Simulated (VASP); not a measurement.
These are PBE GGA, VASP's PBE PAW potentials (set 64) (plane waves; VASP) values and carry that method's errors.

VASP ran on this input.

### POSCAR
```
TiN
1
    0.0000000000     2.1200000000     2.1200000000
    2.1200000000     0.0000000000     2.1200000000
    2.1200000000     2.1200000000     0.0000000000
Ti N
1 1
Direct
  0.0000000000   0.0000000000   0.0000000000
  0.5000000000   0.5000000000   0.5000000000
```

### INCAR
```
! general
SYSTEM =TiN
PREC   =Accurate
ENCUT  =520
LREAL  =F
LASPH  =T

! electronic loop
EDIFF  =1E-6
NELM   =100
ALGO   =Normal
LMAXMIX=4

! smearing
ISMEAR =1
SIGMA  =0.1

! functional
GGA    =PE

! ions
ISIF   =2

! output
LWAVE  =F
LCHARG =F
```

**KPOINTS**
```
Automatic mesh
0
Monkhorst
  7 7 7
0 0 0
```

POTCAR, in this order: Ti_sv N (PBE.64 set). Program: vasp_std.

Output

### OSZICAR
```
       N       E                     dE             d eps       ncg     rms          rms(c)
DAV:   1     0.143901113410E+03    0.14390E+03   -0.89786E+03   480   0.168E+03
DAV:   2    -0.122857898264E+02   -0.15619E+03   -0.14997E+03   508   0.417E+02
DAV:   3    -0.241542253386E+02   -0.11868E+02   -0.11647E+02   576   0.117E+02
DAV:   4    -0.247678795645E+02   -0.61365E+00   -0.61162E+00   680   0.249E+01
DAV:   5    -0.247841971339E+02   -0.16318E-01   -0.16317E-01   616   0.368E+00    0.184E+01
DAV:   6    -0.199524153723E+02    0.48318E+01   -0.31666E+01   580   0.713E+01    0.662E+00
DAV:   7    -0.196623623020E+02    0.29005E+00   -0.32366E+00   568   0.236E+01    0.486E+00
DAV:   8    -0.197176037240E+02   -0.55241E-01   -0.95280E-01   544   0.141E+01    0.344E+00
DAV:   9    -0.196393037707E+02    0.78300E-01   -0.20062E-01   520   0.700E+00    0.110E+00
DAV:  10    -0.196355836111E+02    0.37202E-02   -0.75409E-02   520   0.408E+00    0.580E-01
DAV:  11    -0.196338016521E+02    0.17820E-02   -0.81645E-03   540   0.132E+00    0.133E-01
DAV:  12    -0.196337132305E+02    0.88422E-04   -0.10052E-03   676   0.488E-01    0.390E-02
DAV:  13    -0.196337063092E+02    0.69213E-05   -0.11607E-04   572   0.157E-01    0.104E-02
DAV:  14    -0.196337062867E+02    0.22549E-07   -0.51608E-06   552   0.269E-02
   1 F= -.19633706E+02 E0= -.19633097E+02  d E =-.182687E-02
```

OUTCAR:
```
------------------------ aborting loop because EDIFF is reached ----------------------------------------
  FORCE on cell =-STRESS in cart. coord.  units (eV):
  Direction    XX          YY          ZZ          XY          YZ          ZX
  --------------------------------------------------------------------------------------
  Total        0.2118413      0.2118413      0.2118413     -0.0000000     -0.0000000      0.0000000
  in kB       17.8108090     17.8108090     17.8108090     -0.0000000     -0.0000000      0.0000000
  external PRESSURE =      17.8108090 kB  Pullay stress =       0.0000000 kB
  volume of cell :       19.06
      direct lattice vectors                 reciprocal lattice vectors
     0.000000000  2.120000000  2.120000000    -0.235849057  0.235849057  0.235849057
     2.120000000  0.000000000  2.120000000     0.235849057 -0.235849057  0.235849057
     2.120000000  2.120000000  0.000000000     0.235849057  0.235849057 -0.235849057
 POSITION                                       TOTAL-FORCE (eV/Angst)
 -----------------------------------------------------------------------------------
      0.00000      0.00000      0.00000         0.000000      0.000000     -0.000000
      2.12000      2.12000      2.12000        -0.000000     -0.000000      0.000000
 -----------------------------------------------------------------------------------
    total drift:                                0.000000     -0.000000     -0.000000
  FREE ENERGIE OF THE ION-ELECTRON SYSTEM (eV)
  ---------------------------------------------------
  free  energy   TOTEN  =       -19.6337062867 eV

  energy  without entropy=      -19.6318794214  energy(sigma->0) =      -19.63309733
```
(Selected blocks of OUTCAR.)

File OUTCAR:
```
 val. band max:       11.4439186259   @ k =  -0.4286   0.2857   0.0000

 cond. band min:      11.5480775026   @ k =   0.1429   0.0000   0.0000


 Fermi energy:        11.4706834276

 k-point     1 :       0.0000    0.0000    0.0000
  band No.  band energies     occupation
      1     -46.3853      2.00000
      2     -22.3649      2.00000
      3     -22.3649      2.00000
      4     -22.3649      2.00000
      5      -5.6503      2.00000
      6       9.4111      2.00000
      7       9.4111      2.00000
      8       9.4111      2.00000
      9      10.8606      2.00000
     10      10.8606      2.00000
     11      10.8606      2.00000
     12      12.0566     -0.00000

 k-point     2 :       0.1429    0.0000    0.0000
  band No.  band energies     occupation
      1     -46.3671      2.00000
      2     -22.4919      2.00000
      3     -22.3756      2.00000
      4     -22.3756      2.00000
      5      -5.2648      2.00000
      6       7.7458      2.00000
      7       8.2264      2.00000
      8       8.2264      2.00000
      9      11.3047      2.04068
     10      11.3047      2.04068
     11      11.5481      0.03385
     12      13.4434     -0.00000

 k-point     3 :       0.2857    0.0000    0.0000
  band No.  band energies     occupation
      1     -46.3259      2.00000
      2     -22.7680      2.00000
      3     -22.3993      2.00000
      4     -22.3993      2.00000
      5      -4.3020      2.00000
      6       5.3382      2.00000
      7       6.8385      2.00000
      8       6.8385      2.00000
      9      12.1997     -0.00000
     10      12.1997     -0.00000
     11      12.4218     -0.00000
     12      15.5425      0.00000

 k-point     4 :       0.4286    0.0000    0.0000
  band No.  band energies     occupation
      1     -46.2927      2.00000
      2     -22.9810      2.00000
      3     -22.4182      2.00000
      4     -22.4182      2.00000
      5      -3.3528      2.00000
      6       3.6342      2.00000
...
```

The compound is TiN in the rock salt structure. The cell was not relaxed at this level. The k-mesh is coarse (spacing up to 0.37 per Å, 2π included), so the numbers may not be converged in it. The run is one of a series of settings (KPOINTS 7×7×7 Monkhorst-Pack mesh against the base run), some of them coarse on purpose. The electron count is odd and the run is not spin-polarised, which forces a metal.
